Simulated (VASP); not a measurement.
# MoSeS in VASP: single point with HSE06

Aim: the single point of MoSeS with HSE06.

All numbers are computed with VASP 6.6.1; they aren't measurements. Logs are shortened: lines on timing, memory, paths and dates and some standing lists are left out, and cuts for length are marked.

### 1 The structure

The cell holds a slab with vacuum, 3 atoms: a = 3.218 Å, b = 3.218 Å, c = 24.760 Å, α = 90.00°, β = 90.00°, γ = 120.00°.

The cell was built by a generator and needn't be a form met in nature.

### 2 Single point, HSE06

POSCAR

```
MoSeS
1.0
    3.2176710955      0.0000000000      0.0000000000
   -1.6088355478      2.7865849097      0.0000000000
    0.0000000000      0.0000000000     24.7600000000
S Mo Se
1 1 1
Direct
    0.3333333333      0.6666666667      0.5616743389
    0.6666666667      0.3333333333      0.6229610194
    0.3333333333      0.6666666667      0.6911424796
```

INCAR.step1

```
SYSTEM = MoSeS
ALGO = Normal ; DIPOL = 0.5 0.5 0.625
EDIFF = 1E-5 ; ENCUT = 520
GGA = PE ; IDIPOL = 3
ISIF = 2 ; ISMEAR = 0
LASPH = .True. ; LDIPOL = .True.
LREAL = .False. ; LWAVE = .True.
NBANDS = 20 ; NELM = 100
PREC = Accurate ; SIGMA = 0.04
```

INCAR.step2

```
SYSTEM = MoSeS
ALGO = Normal ; DIPOL = 0.5 0.5 0.625
EDIFF = 1E-6 ; ENCUT = 520
GGA = PE ; HFSCREEN = 0.2079
IDIPOL = 3 ; ISIF = 2
ISMEAR = 0 ; ISTART = 1
LASPH = .True. ; LCHARG = .True.
LDIPOL = .True. ; LELF = .True.
LHFCALC = .True. ; LREAL = .False.
LVACPOTAV = .True. ; LVHAR = .True.
LWAVE = .False. ; NBANDS = 20
NELM = 100 ; PREC = Accurate
PRECFOCK = Normal ; SIGMA = 0.04
```

KPOINTS

```
k-points
0
Gamma
  6 6 1
  0 0 0
```

Potentials or basis: VASP PAW PBE potentials, release 64 (S, Mo_sv, Se).

On the command line:

```
cat potpaw_PBE.64/S/POTCAR potpaw_PBE.64/Mo_sv/POTCAR potpaw_PBE.64/Se/POTCAR > POTCAR
cp INCAR.step1 INCAR
mpirun -np 1 vasp_std > vasp.out
cp INCAR.step2 INCAR
mpirun -np 1 vasp_std > vasp.out
```

OUTCAR:

```text
SYSTEM = MoSeS
   EDIFF = 1E-6
   ENCUT = 520
   GGA = PE
   HFSCREEN = 0.2079
   ISIF = 2
   ISMEAR = 0
   ISTART = 1
   LASPH = .True.
   LHFCALC = .True.
   LREAL = .False.
   NELM = 100
   PREC = Accurate
   PRECFOCK = Normal

 ion  position               nearest neighbor table
   1  0.333  0.667  0.562-   2 2.40   2 2.40   2 2.40
   2  0.667  0.333  0.623-   1 2.40   1 2.40   1 2.40   3 2.51   3 2.51   3 2.51
   3  0.333  0.667  0.691-   2 2.51   2 2.51   2 2.51

  LATTYP: Found a hexagonal cell.
 ALAT       =     3.2176710955
 C/A-ratio  =     7.6950065016

  Lattice vectors:

 A1 = (   3.2176710955,   0.0000000000,   0.0000000000)
 A2 = (  -1.6088355478,   2.7865849097,   0.0000000000)
 A3 = (   0.0000000000,   0.0000000000,  24.7600000000)

Analysis of symmetry for initial positions (statically):
=====================================================================
 Subroutine PRICEL returns:
 Original cell was already a primitive cell.

 Routine SETGRP: Setting up the symmetry group for a
 hexagonal supercell.

 Subroutine GETGRP returns: Found  6 space group operations
 (whereof  6 operations were pure point group operations)
 out of a pool of 24 trial point group operations.

The static configuration has the point symmetry C_3v.

Analysis of symmetry for dynamics (positions and initial velocities):
=====================================================================
 Subroutine PRICEL returns:
 Original cell was already a primitive cell.

 Routine SETGRP: Setting up the symmetry group for a
 hexagonal supercell.

 Subroutine GETGRP returns: Found  6 space group operations
 (whereof  6 operations were pure point group operations)
 out of a pool of 24 trial point group operations.

The dynamic configuration has the point symmetry C_3v.

 Subroutine INISYM returns: Found  6 space group operations
 (whereof  6 operations are pure point group operations),
 and found     1 'primitive' translations

----------------------------------------------------------------------------------------

                                     Primitive cell

  volume of cell :     222.0059

  direct lattice vectors                    reciprocal lattice vectors
     3.217671096  0.000000000  0.000000000     0.310783784  0.179431102  0.000000000
    -1.608835548  2.786584910  0.000000000     0.000000000  0.358862203  0.000000000
     0.000000000  0.000000000 24.760000000     0.000000000  0.000000000  0.040387722

  length of vectors
     3.217671096  3.217671096 24.760000000     0.358862203  0.358862203  0.040387722

  position of ions in fractional coordinates (direct lattice)
     0.333333333  0.666666667  0.561674339
     0.666666667  0.333333333  0.622961019
     0.333333333  0.666666667  0.691142480

  ion indices of the primitive-cell ions
   primitive index   ion index
                 1           1
                 2           2
                 3           3

----------------------------------------------------------------------------------------

 KPOINTS: k-points

Automatic generation of k-mesh.
 Grid dimensions read from file:
 generate k-points for:    6    6    1

 Generating k-lattice:

  Cartesian coordinates                     Fractional coordinates (reciprocal lattice)
     0.051797297  0.029905184  0.000000000     0.166666667  0.000000000  0.000000000
     0.000000000  0.059810367  0.000000000     0.000000000  0.166666667  0.000000000
     0.000000000  0.000000000  0.040387722     0.000000000  0.000000000  1.000000000

  Length of vectors
     0.059810367  0.059810367  0.040387722

  Shift w.r.t. Gamma in fractional coordinates (k-lattice)
     0.000000000  0.000000000  0.000000000

 Subroutine IBZKPT returns following result:
 ===========================================

 Found      7 irreducible k-points:

 Following reciprocal coordinates:
            Coordinates               Weight
  0.000000  0.000000  0.000000      1.000000
  0.166667 -0.000000  0.000000      6.000000
  0.333333 -0.000000  0.000000      6.000000
  0.500000  0.000000  0.000000      3.000000
  0.166667  0.166667  0.000000      6.000000
  0.333333  0.166667  0.000000     12.000000
  0.333333  0.333333  0.000000      2.000000
   k-points           NKPTS =      7   k-points in BZ     NKDIM =     36   number of bands    NBANDS=     20
   number of dos      NEDOS =    301   number of ions     NIONS =      3
   total plane-waves  NPLWV = 110592
   dimension x,y,z NGX =    24 NGY =   24 NGZ =  192
   dimension x,y,z NGXF=    48 NGYF=   48 NGZF=  384
   ions per type =               1   1   1
   NGX,Y,Z   is equivalent  to a cutoff of  12.40, 12.40, 12.89 a.u.
   NGXF,Y,Z  is equivalent  to a cutoff of  24.80, 24.80, 25.78 a.u.
 SYSTEM =  MoSeS
   PREC   = accura    normal or accurate (medium, high low for compatibility)
   ISTART =      1    job   : 0-new  1-cont  2-samecut
   ICHARG =      0    charge: 1-file 2-atom 10-const
   ISPIN  =      1    spin polarized calculation?
   LNONCOLLINEAR =      F non collinear calculations
   LSORBIT =      F    spin-orbit coupling
   LASPH  =      T    aspherical Exc in radial PAW
   ENCUT  =  520.0 eV  38.22 Ry    6.18 a.u.   5.98  5.98 46.04*2*pi/ulx,y,z
   NELM   =    100;   NELMIN=  2; NELMDL=  0     # of ELM steps
   EDIFF  = 0.1E-05   stopping-criterion for ELM
   LREAL  =      F    real-space projection
   EDIFFG = 0.1E-04   stopping-criterion for IOM
   NSW    =      0    number of steps for IOM
   IBRION =     -1    ionic relax: 0-MD 1-quasi-New 2-CG
   NFREE  =      0    steps in history (QN), initial steepest desc. (CG)
   ISIF   =      2    stress and relaxation
   ISYM   =      3    0-nonsym 1-usesym 2-fastsym
   POTIM  = 0.5000    time-step for ionic-motion
   TEBEG  =    0.0;   TEEND  =   0.0 temperature during run
   PSTRESS=    0.0 pullay stress
   NELECT =      26.0000    total number of electrons
   NUPDOWN=      -1.0000    fix difference up-down
   EMIN   =  10.00;   EMAX   =-10.00  energy-range for DOS
   EFERMI =   0.00;   METHOD = LEGACY
   ISMEAR =     0;   SIGMA  =   0.04  broadening in eV -4-tet -1-fermi 0-gaus
   EFERMI_NEDOS =   21; number of points for ismear=-14 and -15
   IALGO  =     38    algorithm
   IMIX   =      1    mixing-type and parameters
     AMIX     =   0.40;   BMIX     =  1.00
     AMIX_MAG =   1.60;   BMIX_MAG =  1.00
  volume/ion in A,a.u.               =      74.00       499.39
  Fermi-wavevector in a.u.,A,eV,Ry     =   0.800960  1.513596  8.728650  0.641538
  Thomas-Fermi vector in A             =   1.908356
   LORBIT       =      0    0 simple, 1 ext, 2 COOP (PROOUT), +10 PAW based schemes
   GGA     = PE    functional components
   LHFCALC =     T    Hartree Fock is set to
   PRECFOCK=normal    Normal, Fast or Accurate (Low or Medium for compatibility)
   ENCUT4O =  -1.0   cutoff for four orbital integrals eV
   NKREDX  =     1    reduce k-point grid by
   NKREDY  =     1    reduce k-point grid by
   NKREDZ  =     1    reduce k-point grid by
   AEXX    =    0.2500 exact exchange contribution
   HFSCREEN=    0.2079 screening length (either q_TF or 0.3 A-1)
   HFSCREENC=   0.2079 screening length for correlation (either q_TF or 0.3 A-1)
   ENCUTFOCK=  -1.0 apply spherical cutoff to Coloumb kernel
   IVDW    =     0    specifies the selected vdW correction
   LEPSILON=     F    determine dielectric tensor
   LRPA    =     F    only Hartree local field effects (RPA)
 non-spin polarized calculation
 Gauss-broadening in eV      SIGMA  =   0.04
  energy-cutoff  :      520.00
  volume of cell :      222.01
 maximum number of plane-waves:      6042
 NGX is ok and might be reduce to    24
  NGX = 18; NGY = 18; NGZ =140

 number of electron      26.0000000 magnetization

 dipolmoment           0.000000      0.000000     -0.035928 electrons x Angstroem

 Free energy of the ion-electron system (eV)
  ---------------------------------------------------
  ext. energy  EPLUGINS =         0.00000000
  ---------------------------------------------------
  free energy    TOTEN  =       -25.07472641 eV

  energy without entropy =      -25.07472641  energy(sigma->0) =      -25.07472641

 E-fermi :  -2.6200     XC(G=0):  -2.6076

 val. band max:       -2.9543480838   @ k =   0.3333   0.3333   0.0000
 cond. band min:      -0.8458208385   @ k =   0.3333   0.3333   0.0000
 fundamental gap:      2.1085272453
 Fermi energy:        -2.6199909183

 k-point     1 :       0.0000    0.0000    0.0000
  band No.  band energies     occupation
      1     -67.7704      2.00000
      2     -40.5239      2.00000
      3     -40.2716      2.00000
      4     -40.2716      2.00000
      5     -18.8202      2.00000
      6     -17.3762      2.00000
[... 12 lines left out ...]
     19       3.1997      0.00000
     20       3.2354      0.00000

 k-point     2 :       0.1667   -0.0000    0.0000
  band No.  band energies     occupation
      1     -67.7605      2.00000
      2     -40.5031      2.00000
      3     -40.3767      2.00000
      4     -40.2957      2.00000
      5     -18.3797      2.00000
      6     -17.1742      2.00000
[... 12 lines left out ...]
     19       3.7430      0.00000
     20       3.8130      0.00000

 k-point     3 :       0.3333   -0.0000    0.0000
  band No.  band energies     occupation
      1     -67.7405      2.00000
      2     -40.5821      2.00000
      3     -40.4609      2.00000
      4     -40.3436      2.00000
      5     -17.3329      2.00000
      6     -16.7133      2.00000
[... 12 lines left out ...]
     19       5.0854      0.00000
     20       5.2923      0.00000

 k-point     4 :       0.5000    0.0000    0.0000
  band No.  band energies     occupation
      1     -67.7305      2.00000
      2     -40.6826      2.00000
      3     -40.4396      2.00000
      4     -40.3674      2.00000
      5     -16.6634      2.00000
      6     -16.4435      2.00000
[... 12 lines left out ...]
     19       5.6520      0.00000
     20       5.8857      0.00000

 k-point     5 :       0.1667    0.1667    0.0000
  band No.  band energies     occupation
      1     -67.7455      2.00000
      2     -40.5118      2.00000
      3     -40.4716      2.00000
      4     -40.3515      2.00000
      5     -17.6263      2.00000
      6     -16.8346      2.00000
[... 12 lines left out ...]
     19       4.7746      0.00000
     20       4.8188      0.00000

 k-point     6 :       0.3333    0.1667    0.0000
  band No.  band energies     occupation
      1     -67.7306      2.00000
      2     -40.6304      2.00000
      3     -40.4398      2.00000
      4     -40.4208      2.00000
      5     -16.6926      2.00000
      6     -16.4305      2.00000
[... 12 lines left out ...]
     19       5.8454      0.00000
     20       6.4443      0.00000

 k-point     7 :       0.3333    0.3333    0.0000
  band No.  band energies     occupation
      1     -67.7256      2.00000
      2     -40.5726      2.00000
      3     -40.5418      2.00000
      4     -40.4294      2.00000
      5     -16.3454      2.00000
      6     -16.2623      2.00000
[... 12 lines left out ...]
     19       5.1567      0.00000
     20       7.3237      0.00000

------------------------ aborting loop because EDIFF is reached ----------------------------------------

  FORCE on cell =-STRESS in cart. coord.  units (eV):
  Direction    XX          YY          ZZ          XY          YZ          ZX
  --------------------------------------------------------------------------------------
  -------------------------------------------------------------------------------------
  Total       -0.2185343     -0.2185343     -0.3575434      0.0000000      0.0000000     -0.0000000
  in kB       -1.5771232     -1.5771232     -2.5803273      0.0000000      0.0000000     -0.0000000
  external PRESSURE =      -1.9115246 kB  Pullay stress =       0.0000000 kB

 VOLUME and BASIS-vectors are now :
 -----------------------------------------------------------------------------
  energy-cutoff  :      520.00
  volume of cell :      222.01
      direct lattice vectors                 reciprocal lattice vectors
     3.217671096  0.000000000  0.000000000     0.310783784  0.179431102  0.000000000
    -1.608835548  2.786584910  0.000000000     0.000000000  0.358862203  0.000000000
     0.000000000  0.000000000 24.760000000     0.000000000  0.000000000  0.040387722

 POSITION                                       TOTAL-FORCE (eV/Angst)
 -----------------------------------------------------------------------------------
     -0.00000      1.85772     13.90706         0.000000     -0.000000      0.087795
      1.60884      0.92886     15.42451        -0.000000     -0.000000      0.028863
     -0.00000      1.85772     17.11269        -0.000000      0.000000     -0.116659
 -----------------------------------------------------------------------------------
    total drift:                                0.000001     -0.000000     -0.000003

  FREE ENERGIE OF THE ION-ELECTRON SYSTEM (eV)
  ---------------------------------------------------
  free  energy   TOTEN  =       -25.0747264082 eV

  energy  without entropy=      -25.0747264082  energy(sigma->0) =      -25.07472641

 vacuum level on the upper side and lower side of the slab         2.727         3.455
```

Wall time 18 min (1 thread of Intel Xeon Platinum 8559C (Emerald Rapids), shared host); peak memory 0.45 GiB.

What came out:

| Item | Value |
| --- | --- |
| Free energy | -25.0747 eV |
| Largest force | 0.117 eV/Å |
| Band gap on the k mesh | 2.11 eV, direct |
| Ionisation potential of the upper face | 5.68 eV |

Forces on the atoms (eV/Å):
```
S    0.000  0.000  0.088
Mo   0.000  0.000  0.029
Se   0.000  0.000 -0.117
```

Levels at points of the mesh, in eV from the valence-band top:
| k point | band 9 | band 10 | band 11 | band 12 | band 13 | band 14 | band 15 | band 16 | band 17 | band 18 |
| --- | --- | --- | --- | --- | --- | --- | --- | --- | --- | --- |
| (0.00, 0.00, 0.00) | -2.92 | -2.25 | -1.37 | -1.37 | -0.08 | 3.62 | 3.62 | 3.98 | 3.98 | 5.34 |
| (0.50, 0.00, 0.00) | -4.55 | -3.45 | -2.23 | -0.91 | -0.80 | 2.79 | 3.27 | 4.61 | 5.21 | 6.75 |

Caveat: the PAW data sets were made with another functional, which shifts forces and pressure a little.
